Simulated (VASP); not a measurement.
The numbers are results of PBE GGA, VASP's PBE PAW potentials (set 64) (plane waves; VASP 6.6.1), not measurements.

The input files of a VASP run:

File POSCAR:
```
PbS
1.0
  0.0000000000   2.7155615751   2.7155615751
  2.7155615751   0.0000000000   2.7155615751
  2.7155615751   2.7155615751   0.0000000000
Pb S
1 1
Direct
  0.0000000000   0.0000000000   0.0000000000
  0.5000000000   0.5000000000   0.5000000000
```

### INCAR
```
ALGO=Normal
EDIFF=1E-6
EDIFFG=-0.02
ENCUT=500
GGA=PE
IBRION=2
ISIF=3
ISMEAR=0
LASPH=.True.
LCHARG=.False.
LMAXMIX=4
LREAL=.False.
LWAVE=.False.
NELM=100
NSW=40
PREC=Accurate
PSTRESS=450
SIGMA=0.05
SYSTEM=PbS
```

### KPOINTS
```
Automatic mesh
0
Gamma
8 8 8
0 0 0
```

POTCAR, in this order: Pb_d S (PBE.64 set). Program: vasp_std.

Energy and stress use the plane-wave basis of the starting cell.

Question: Estimate the energy per atom (σ→0), volume per atom.

Answer: 
The energy per atom (σ→0) is -3.511 eV/atom and the volume per atom is 18.46 Å³/atom.

**OSZICAR**
```
...
       N       E                     dE             d eps       ncg     rms          rms(c)
DAV:   1    -0.702221814721E+01    0.16365E-01   -0.14598E-02  1040   0.270E+00    0.151E-01
DAV:   2    -0.702181965652E+01    0.39849E-03   -0.82382E-04  1016   0.707E-01    0.472E-02
DAV:   3    -0.702175185295E+01    0.67804E-04   -0.27320E-04  1010   0.377E-01    0.837E-03
DAV:   4    -0.702175425789E+01   -0.24049E-05   -0.81872E-06   848   0.308E-02    0.420E-03
DAV:   5    -0.702175631493E+01   -0.20570E-05   -0.65128E-07   640   0.108E-02    0.809E-04
DAV:   6    -0.702175664333E+01   -0.32840E-06   -0.18700E-07   436   0.542E-03
   5 F= 0.33452461E+01 E0= 0.33452461E+01  d E =-.154704E+00
```

The compound is PbS in the rock salt structure. This run relaxes it under an external pressure of 45 GPa, where rock salt is no longer the stable phase of PbS, so the cell is hypothetical. F and E0 in the last line of OSZICAR include the pressure–volume term; the energy in the answer doesn't. Symmetry was kept, so distortions that lower it aren't found.
